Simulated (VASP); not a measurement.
**WS2 (Tungstenite): GW quasiparticle gap**

Wanted: how far GW moves the Kohn-Sham levels of WS2 (Tungstenite). The cell has space group P6_3/mmc. The start is a cell from a database of measured crystal structures.

Method: PBE, no spin polarisation; plane waves and PAW (W_sv_GW, S_GW), in the first sound run; inputs show where later runs differ, in VASP 6.6.1.

### 1. The starting structure

The structure is hexagonal, space group P6_3/mmc (No. 194). The conventional cell has a = 3.153 Å, b = 3.153 Å, c = 12.323 Å, α = 90.00°, β = 90.00°, γ = 120.00°. W has 6 S at 2.40 Å nearest. S has 3 W at 2.40 Å nearest. Farther neighbours and most contacts between anions are not listed.

As a file:

```cif
data_structure
_symmetry_space_group_name_H-M 'P6_3/mmc'
_symmetry_Int_Tables_number 194
_cell_length_a 3.1532
_cell_length_b 3.1532
_cell_length_c 12.3230
_cell_angle_alpha 90.000
_cell_angle_beta 90.000
_cell_angle_gamma 120.000
_cell_volume 106.11
loop_
_atom_site_label
_atom_site_type_symbol
_atom_site_symmetry_multiplicity
_atom_site_Wyckoff_symbol
_atom_site_fract_x
_atom_site_fract_y
_atom_site_fract_z
_atom_site_occupancy
W1 W 2 c 0.33333 0.66667 0.25000 1
S1 S 4 f 0.33333 0.66667 0.62250 1
```

### 2. Ground state

The orbitals come from a self-consistent PBE run with a tight EDIFF and a narrow smearing. KPOINTS_OPT adds the bands along a path, which shows whether the mesh holds the band edges.

File INCAR:

```
SYSTEM = WS2
PREC = Accurate
ENCUT = 340
EDIFF = 1E-08
NELM = 100
ISMEAR = 0
SIGMA = 0.01
LREAL = .FALSE.
ALGO = Normal
GGA = PE
NBANDS = 32
LASPH = .TRUE.
LORBIT = 11
LWAVE = .TRUE.
LCHARG = .FALSE.
KPAR = 8
```

File POSCAR:

```
WS2
1.0
    3.1532000000      0.0000000000      0.0000000000
   -1.5766000000      2.7307513032      0.0000000000
    0.0000000000      0.0000000000     12.3230000000
W S
2 4
Direct
    0.3333333333      0.6666666667      0.2500000000
    0.6666666667      0.3333333333      0.7500000000
    0.3333333333      0.6666666667      0.6225000000
    0.6666666667      0.3333333333      0.1225000000
    0.3333333333      0.6666666667      0.8775000000
    0.6666666667      0.3333333333      0.3775000000
```

File KPOINTS:

```
Automatic mesh
0
Gamma
6 6 2
0 0 0
```

File KPOINTS_OPT:

```
Line mode
12
Line-mode
Reciprocal
  0.00000000   0.00000000   0.00000000 GAMMA
  0.50000000   0.00000000   0.00000000 M

  0.50000000   0.00000000   0.00000000 M
  0.33333333   0.33333333   0.00000000 K

  0.33333333   0.33333333   0.00000000 K
  0.00000000   0.00000000   0.00000000 GAMMA

  0.00000000   0.00000000   0.00000000 GAMMA
  0.00000000   0.00000000   0.50000000 A

  0.00000000   0.00000000   0.50000000 A
  0.50000000   0.00000000   0.50000000 L

  0.50000000   0.00000000   0.50000000 L
  0.33333333   0.33333333   0.50000000 H

  0.33333333   0.33333333   0.50000000 H
  0.00000000   0.00000000   0.50000000 A

  0.50000000   0.00000000   0.50000000 L
  0.50000000   0.00000000   0.00000000 M

  0.33333333   0.33333333   0.00000000 K
  0.33333333   0.33333333   0.50000000 H
```

Potentials, in the order of the species: W_sv_GW and S_GW (PBE family, release 64).

Launch:

```
mpirun -np 8 vasp_std
```

The log of the run:

```text
[banner, memory and clock lines left out]
running    8 mpi-ranks, on    1 nodes
 distrk:  each k-point on    1 cores,    8 groups
 distr:  one band on    1 cores,    1 groups

 POSCAR found type information on POSCAR W S
 POSCAR found :  2 types and       6 ions
|                                                                             |
|           W    W    AA    RRRRR   N    N  II  N    N   GGGG   !!!           |
|           W    W   A  A   R    R  NN   N  II  NN   N  G    G  !!!           |
|           W    W  A    A  R    R  N N  N  II  N N  N  G       !!!           |
|           W WW W  AAAAAA  RRRRR   N  N N  II  N  N N  G  GGG   !            |
|           WW  WW  A    A  R   R   N   NN  II  N   NN  G    G                |
|           W    W  A    A  R    R  N    N  II  N    N   GGGG   !!!           |
|                                                                             |
|     For optimal performance we recommend to set                             |
|       NCORE = 2 up to number-of-cores-per-socket                            |
|     NCORE specifies how many cores store one orbital (NPAR=cpu/NCORE).      |
|     This setting can greatly improve the performance of VASP for DFT.       |
|     The default, NCORE=1 might be grossly inefficient on modern             |
|     multi-core architectures or massively parallel machines. Do your        |
|     Unfortunately you need to use the default for GW and RPA                |
|     calculations (for HF NCORE is supported but not extensively tested      |
|     yet).                                                                   |
|                                                                             |

 LDA part: xc-table for (Slater+PW92), standard interpolation
 POSCAR, INCAR and KPOINTS ok, starting setup
 FFT: planning ... GRIDC
 FFT: planning ... GRID_SOFT
 FFT: planning ... GRID
 WAVECAR not read
 entering main loop
       N       E                     dE             d eps       ncg     rms          rms(c)
DAV:   1     0.384019040491E+03    0.38402E+03   -0.24152E+04   992   0.111E+03
DAV:   2    -0.279564487259E+02   -0.41198E+03   -0.40307E+03  1208   0.333E+02
DAV:   3    -0.556430396188E+02   -0.27687E+02   -0.27585E+02  1128   0.879E+01
DAV:   4    -0.565725111049E+02   -0.92947E+00   -0.92868E+00  1304   0.161E+01
DAV:   5    -0.565878410521E+02   -0.15330E-01   -0.15326E-01  1168   0.216E+00    0.103E+02
DAV:   6    -0.516932240687E+02    0.48946E+01   -0.26433E+01  1016   0.216E+01    0.953E+01
DAV:   7    -0.523022333194E+02   -0.60901E+00   -0.14187E+01  1104   0.159E+01    0.149E+01
DAV:   8    -0.512505224493E+02    0.10517E+01   -0.46660E+00  1096   0.932E+00    0.292E+00
DAV:   9    -0.512764468857E+02   -0.25924E-01   -0.34694E-01  1120   0.261E+00    0.133E+00
DAV:  10    -0.512745075798E+02    0.19393E-02   -0.18637E-02  1152   0.709E-01    0.732E-01
DAV:  11    -0.512736487888E+02    0.85879E-03   -0.38013E-03  1128   0.296E-01    0.730E-01
DAV:  12    -0.512737507621E+02   -0.10197E-03   -0.97655E-04  1216   0.153E-01    0.478E-01
DAV:  13    -0.512737524827E+02   -0.17206E-05   -0.84374E-05  1184   0.378E-02    0.126E-01
DAV:  14    -0.512737595369E+02   -0.70542E-05   -0.14519E-05  1088   0.206E-02    0.436E-02
DAV:  15    -0.512737595059E+02    0.31010E-07   -0.86140E-06  1224   0.140E-02    0.183E-02
DAV:  16    -0.512737598396E+02   -0.33375E-06   -0.15036E-06  1160   0.581E-03    0.522E-03
DAV:  17    -0.512737597397E+02    0.99960E-07   -0.18721E-07  1128   0.179E-03    0.165E-03
DAV:  18    -0.512737597780E+02   -0.38350E-07   -0.19330E-08   856   0.719E-04    0.285E-03
DAV:  19    -0.512737597530E+02    0.25027E-07   -0.30864E-09   736   0.298E-04    0.197E-04
DAV:  20    -0.512737597530E+02    0.19099E-10   -0.53960E-10   696   0.109E-04
   1 F= -.51273760E+02 E0= -.51273760E+02  d E =-.213141-140
 Start KPOINTS_OPT (optional k-point list driver)
k-point batch [1-14\108]
       N       E                     dE             ncg
DAV:   1    -0.217782506941E+04   -0.14716E+05     1072
DAV:   2    -0.761004083941E+04   -0.54322E+04     1200
DAV:   3    -0.795693382713E+04   -0.34689E+03     1152
DAV:   4    -0.797015519842E+04   -0.13221E+02     1304
DAV:   5    -0.797037903690E+04   -0.22384E+00     1128
DAV:   6    -0.797038758326E+04   -0.85464E-02     1296
DAV:   7    -0.797038794472E+04   -0.36146E-03     1232
DAV:   8    -0.797038796262E+04   -0.17900E-04     1416
DAV:   9    -0.797038796327E+04   -0.64595E-06     1080
DAV:  10    -0.797038796330E+04   -0.37724E-07      824
DAV:  11    -0.797038796331E+04   -0.23201E-08      776
[...]
k-point batch [99-108\108]
       N       E                     dE             ncg
DAV:   1     0.477014395632E+04   -0.19539E+05      776
DAV:   2     0.118165691398E+04   -0.35885E+04      856
DAV:   3     0.951150937358E+03   -0.23051E+03      816
DAV:   4     0.942927712556E+03   -0.82232E+01      904
DAV:   5     0.942806632184E+03   -0.12108E+00      832
DAV:   6     0.942803784489E+03   -0.28477E-02      912
DAV:   7     0.942803708628E+03   -0.75861E-04      896
DAV:   8     0.942803705075E+03   -0.35532E-05      976
DAV:   9     0.942803705058E+03   -0.17096E-07      672
DAV:  10     0.942803705057E+03   -0.91609E-09      536
 writing wavefunctions
```

Run time: 34 s. Hardware: 8 MPI ranks of AMD EPYC 7R43, shared host; peak memory 1.5 GiB; 4.4 min of CPU time.

Lines that name or quote the potential files are left out of all logs, and their timing lines are given in words.

Parts of OUTCAR (step 2):

```text
ion  position               nearest neighbor table
   1  0.333  0.667  0.250-   4 2.40   6 2.40   4 2.40   6 2.40   4 2.40   6 2.40
   2  0.667  0.333  0.750-   3 2.40   5 2.40   3 2.40   5 2.40   3 2.40   5 2.40
   3  0.333  0.667  0.623-   2 2.40   2 2.40   2 2.40
   4  0.667  0.333  0.123-   1 2.40   1 2.40   1 2.40
   5  0.333  0.667  0.877-   2 2.40   2 2.40   2 2.40
   6  0.667  0.333  0.377-   1 2.40   1 2.40   1 2.40

  LATTYP: Found a hexagonal cell.
 ALAT       =     3.1532000000
 C/A-ratio  =     3.9080933655

 Subroutine GETGRP returns: Found 24 space group operations
 (whereof 12 operations were pure point group operations)

The static configuration has the point symmetry D_3d.
 The point group associated with its full space group is D_6h.

 Found     14 irreducible k-points:

   k-points           NKPTS =     14   k-points in BZ     NKDIM =     14   number of bands    NBANDS=     32

   dimension x,y,z NGX =    20 NGY =   20 NGZ =   80
   dimension x,y,z NGXF=    40 NGYF=   40 NGZF=  160

   ENCUT  =  340.0 eV  24.99 Ry    5.00 a.u.   4.74  4.74 18.53*2*pi/ulx,y,z

   NELECT =      52.0000    total number of electrons

 k-points in reciprocal lattice and weights: Automatic mesh
   0.00000000  0.00000000  0.00000000       0.014
   0.16666667 -0.00000000  0.00000000       0.083
   0.33333333 -0.00000000  0.00000000       0.083
   0.50000000 -0.00000000  0.00000000       0.042
   0.16666667  0.16666667  0.00000000       0.083
   0.33333333  0.16666667  0.00000000       0.167
   0.33333333  0.33333333  0.00000000       0.028
   0.00000000  0.00000000  0.50000000       0.014
   0.16666667 -0.00000000  0.50000000       0.083
[...]
0.33333333  0.16666667  0.50000000       0.167
   0.33333333  0.33333333  0.50000000       0.028

 average (electrostatic) potential at core
       1 -89.4912       2 -89.4912       3 -87.5188       4 -87.5188       5 -87.5188
       6 -87.5188

 E-fermi :   8.0605

 k-point     1 :       0.0000    0.0000    0.0000
  band No.  band energies     occupation
    ...
     22       5.6940      2.00000
     23       5.6940      2.00000
     24       6.3695      2.00000
     25       6.6579      2.00000
     26       7.8831      2.00000
     27      10.1918      0.00000
     28      10.1962      0.00000
     29      10.2022      0.00000
     30      10.2074      0.00000
     31      10.2437      0.00000
    ...

 k-point     2 :       0.1667   -0.0000    0.0000
  band No.  band energies     occupation
    ...
     22       5.0808      2.00000
     23       5.5591      2.00000
     24       6.4205      2.00000
     25       6.6225      2.00000
     26       7.0429      2.00000
     27       9.4514      0.00000
     28       9.8882      0.00000
     29      10.0485      0.00000
     30      10.1243      0.00000
     31      10.1283      0.00000
    ...

 k-point     3 :       0.3333   -0.0000    0.0000
  band No.  band energies     occupation
    ...
     22       5.5854      2.00000
     23       5.6177      2.00000
     24       5.7454      2.00000
     25       5.8441      2.00000
     26       6.1334      2.00000
     27       9.5440      0.00000
     28       9.8017      0.00000
     29       9.9654      0.00000
     30      10.3240      0.00000
     31      10.6706      0.00000
    ...

  Total        1.7866843      1.7866843      1.7978563      0.0000000     -0.0000000     -0.0000000
  in kB       26.9779088     26.9779088     27.1466003      0.0000000     -0.0000000     -0.0000000
  external PRESSURE =      27.0341393 kB  Pullay stress =       0.0000000 kB

  energy-cutoff  :      340.00
  volume of cell :      106.11
      direct lattice vectors                 reciprocal lattice vectors
     3.153200000  0.000000000  0.000000000     0.317138145  0.183099794  0.000000000
    -1.576600000  2.730751303  0.000000000     0.000000000  0.366199587  0.000000000
     0.000000000  0.000000000 12.323000000     0.000000000  0.000000000  0.081149071

 POSITION                                       TOTAL-FORCE (eV/Angst)
 -----------------------------------------------------------------------------------
     -0.00000      1.82050      3.08075        -0.000000     -0.000000      0.000000
      1.57660      0.91025      9.24225         0.000000     -0.000000      0.000000
     -0.00000      1.82050      7.67107        -0.000000     -0.000000     -0.140560
      1.57660      0.91025      1.50957        -0.000000     -0.000000     -0.140560
     -0.00000      1.82050     10.81343        -0.000000      0.000000      0.140560
      1.57660      0.91025      4.65193        -0.000000     -0.000000      0.140560
 -----------------------------------------------------------------------------------
    total drift:                               -0.000001      0.000000     -0.000000

  FREE ENERGIE OF THE ION-ELECTRON SYSTEM (eV)
  ---------------------------------------------------
  free  energy   TOTEN  =       -51.2737597530 eV

  energy  without entropy=      -51.2737597530  energy(sigma->0) =      -51.27375975

 total charge
# of ion       s       p       d       f       tot
--------------------------------------------------
    1        3.044   6.030   3.057   0.066  12.197
    2        3.044   6.030   3.057   0.066  12.197
    3        1.351   2.330   0.081   0.000   3.762
    4        1.351   2.330   0.081   0.000   3.762
    5        1.351   2.330   0.081   0.000   3.762
    6        1.351   2.330   0.081   0.000   3.762
--------------------------------------------------
tot         11.493  21.378   6.437   0.132  39.440

[... 3 further parts left out ...]
```

Numbers from this step:

* free energy (TOTEN): -51.2738 eV
* Fermi energy: 8.060 eV
* pressure: 2.703 GPa
* least gap on mesh and path: 0.9768 eV
* least direct gap on mesh and path: 1.836 eV

The highest empty bands on the path are converged less tightly, to about 0.1 eV. Electronic bands along the path, in eV, zero at the valence-band top; v1 is the highest filled band, c1 the lowest empty one:

```csv
point,v4,v3,v2,v1,c1,c2,c3,c4
Γ,-2.19,-1.51,-1.23,0.00,2.31,2.31,2.32,2.32
0.45 of the way,-2.54,-1.76,-1.48,-1.35,1.35,1.87,2.10,2.27
M,-1.97,-1.76,-1.71,-1.53,2.32,2.37,2.60,2.90
0.45 of the way,-3.00,-2.62,-1.26,-1.00,2.01,2.13,2.81,2.84
K,-2.93,-2.93,-0.74,-0.54,1.30,1.30,2.05,3.28
0.45 of the way,-2.13,-2.00,-1.54,-1.51,0.98,1.89,2.20,2.25
Γ,-2.19,-1.51,-1.23,0.00,2.31,2.31,2.32,2.33
0.45 of the way,-2.20,-2.06,-0.79,-0.06,2.31,2.31,2.31,2.31
A,-2.22,-2.22,-0.32,-0.32,2.30,2.30,2.30,2.30
0.45 of the way,-2.27,-2.27,-1.35,-1.35,1.75,1.75,1.98,1.98
L,-1.87,-1.87,-1.60,-1.60,2.34,2.34,2.78,2.78
0.45 of the way,-2.86,-2.86,-1.12,-1.12,2.07,2.07,2.85,2.85
H,-3.11,-3.11,-0.65,-0.65,1.30,1.30,2.58,2.58
0.45 of the way,-2.12,-2.12,-1.52,-1.52,1.38,1.38,2.32,2.32
A,-2.22,-2.22,-0.32,-0.32,2.30,2.30,2.30,2.32
jump to L,-1.87,-1.87,-1.60,-1.60,2.34,2.34,2.78,2.78
0.45 of the way,-1.93,-1.80,-1.67,-1.55,2.33,2.36,2.67,2.86
M,-1.97,-1.76,-1.71,-1.53,2.32,2.37,2.60,2.90
jump to K,-2.93,-2.93,-0.74,-0.54,1.30,1.30,2.05,3.28
0.45 of the way,-3.00,-3.00,-0.72,-0.57,1.30,1.30,2.17,3.08
H,-3.11,-3.11,-0.65,-0.65,1.30,1.30,2.58,2.58
```

Of the projections kept (W, S), the largest for each band there; the rest of the weight can lie on other orbitals:

```csv
point,v4,v3,v2,v1,c1,c2,c3,c4
Γ,W 0.52,S 0.96,W 0.79,W 0.69,W 0.50,W 0.50,S 0.51,S 0.51
M,S 0.89,S 0.88,W 0.56,W 0.66,W 0.96,W 0.96,W 0.86,W 0.90
K,S 0.73,S 0.73,W 0.80,W 0.77,W 0.94,W 0.94,W 0.68,W 0.65
Γ,W 0.52,S 0.96,W 0.79,W 0.69,W 0.50,W 0.50,S 0.51,S 0.54
A,W 0.52,W 0.52,W 0.63,W 0.63,S 0.51,S 0.51,S 0.51,S 0.51
L,S 0.88,S 0.88,W 0.61,W 0.61,W 0.96,W 0.96,W 0.88,W 0.88
```

The cell has a gap of 0.977 eV on mesh and path and a pressure of +2.7 GPa, which holds the misfit of the given cell and coordinates with this functional, and any error of cutoff, mesh and data sets. Spin-orbit coupling is left out, which can shift or reorder these edges. Forces of up to 0.14 eV/Å remain in these settings.

### 3. Empty bands

The next step needs empty bands that the ground-state run didn't converge, so the Hamiltonian is diagonalised exactly for NBANDS bands, in a single step. LOPTICS writes the k-derivatives of the orbitals (WAVEDER), which give the long-wavelength limit of the screening.

File INCAR:

```
SYSTEM = WS2
PREC = Accurate
ENCUT = 340
ISMEAR = 0
SIGMA = 0.01
LREAL = .FALSE.
GGA = PE
NBANDS = 176
LASPH = .TRUE.
ALGO = Exact
NELM = 1
LWAVE = .TRUE.
LCHARG = .FALSE.
LOPTICS = .TRUE.
NEDOS = 1000
CSHIFT = 0.1
```

POSCAR is that of step 2.

KPOINTS is that of step 2.

Launch:

```
mpirun -np 8 vasp_std
```

The log of the run:

```text
[banner, memory and clock lines left out]
running    8 mpi-ranks, on    1 nodes
 distrk:  each k-point on    8 cores,    1 groups
 distr:  one band on    1 cores,    8 groups

 POSCAR found type information on POSCAR W S
 POSCAR found :  2 types and       6 ions
 [... a notice as in an earlier step ...]

 LDA part: xc-table for (Slater+PW92), standard interpolation
 found WAVECAR, reading the header
  number of bands has changed, file:    32 present:   176
  trying to continue reading WAVECAR, but it might fail
 POSCAR, INCAR and KPOINTS ok, starting setup
 FFT: planning ... GRIDC
 FFT: planning ... GRID_SOFT
 FFT: planning ... GRID
 reading WAVECAR
 random initialization beyond band           32
 the WAVECAR file was read successfully
 initial charge from wavefunction
 entering main loop
       N       E                     dE             d eps       ncg     rms          rms(c)
DIA:   1    -0.512737597569E+02   -0.51274E+02    0.00000E+00     0   0.000E+00
   1 F= -.51273760E+02 E0= -.51273760E+02  d E =-.226493E-86
 writing wavefunctions
 optical routines
 imaginary and real dielectric function
 recalculating local potential from charge density
 direction            1
 direction            2
 direction            3
```

Elapsed: 23 s, on 8 MPI ranks; peak memory 1.9 GiB.

From OUTCAR (step 3):

```text
 Found     14 irreducible k-points:

   k-points           NKPTS =     14   k-points in BZ     NKDIM =     14   number of bands    NBANDS=    176

   NELECT =      52.0000    total number of electrons

 E-fermi :   8.0210

 k-point     1 :       0.0000    0.0000    0.0000
  band No.  band energies     occupation
    ...
     22       5.6940      2.00000
     23       5.6940      2.00000
     24       6.3695      2.00000
     25       6.6579      2.00000
     26       7.8831      2.00000
     27      10.1917      0.00000
     28      10.1917      0.00000
     29      10.2022      0.00000
     30      10.2022      0.00000
     31      10.2436      0.00000
    ...

 k-point     2 :       0.1667   -0.0000    0.0000
  band No.  band energies     occupation
    ...
     22       5.0808      2.00000
     23       5.5590      2.00000
     24       6.4205      2.00000
     25       6.6225      2.00000
     26       7.0429      2.00000
     27       9.4514      0.00000
     28       9.8882      0.00000
     29      10.0485      0.00000
     30      10.1243      0.00000
     31      10.1283      0.00000
    ...

  Total        1.7867049      1.7867049      1.7979360      0.0000000      0.0000000      0.0000000
  in kB       26.9782197     26.9782197     27.1478030      0.0000000      0.0000000      0.0000000
  external PRESSURE =      27.0347475 kB  Pullay stress =       0.0000000 kB

 POSITION                                       TOTAL-FORCE (eV/Angst)
 -----------------------------------------------------------------------------------
     -0.00000      1.82050      3.08075        -0.000000      0.000000      0.000000
      1.57660      0.91025      9.24225         0.000000     -0.000000      0.000000
     -0.00000      1.82050      7.67107         0.000000     -0.000000     -0.140555
      1.57660      0.91025      1.50957         0.000000      0.000000     -0.140555
     -0.00000      1.82050     10.81343         0.000000      0.000000      0.140555
      1.57660      0.91025      4.65193        -0.000000      0.000000      0.140555
 -----------------------------------------------------------------------------------
    total drift:                               -0.000001      0.000000     -0.000000

  FREE ENERGIE OF THE ION-ELECTRON SYSTEM (eV)
  ---------------------------------------------------
  free  energy   TOTEN  =       -51.2737597569 eV

  energy  without entropy=      -51.2737597569  energy(sigma->0) =      -51.27375976

 plasma frequency squared (from intraband transitions) (eV^2)
  --------------------------------------------------------------------------------------
       0.000      -0.000       0.000
       0.000       0.000      -0.000
      -0.000       0.000       0.000

[... 13 parts as in an earlier step ...]
```

The gap is read on the k-mesh alone, so it is an upper bound where the band edges lie off the mesh.

A gap read on the k-mesh alone can miss the band edges.

This step gave:

* gap on the k-mesh: 0.9768 eV
* least direct gap on the k-mesh: 1.836 eV

WAVECAR now holds 176 bands for 52 electrons. Its independent-particle dielectric tensor has xx, yy, zz = 15.3, 15.3, 9.4 on this mesh, which isn't tested for convergence in mesh or bands and lacks local fields.

(Continued in part 2 of 3.)

[Lines on the potential files, build, host, timing and source positions are cut from VASP's logs without a mark.]

[Logs are printed without paths, hosts, clocks, repeated set-up lines and the standing remarks that a program may print on its own settings, such as how far it seeks lower states.]

[Hosts, paths, dates, database ids (printed as entryN), source tags and the programs' standing remarks are cut or masked in the printed files.]

[Pressures printed for these runs are not shown converged in the cutoff: they can be off by several GPa and have the wrong sign.]

[In band tables of VASP the shares of atoms and orbitals are scaled to a sum of 1 inside the atoms' spheres.]
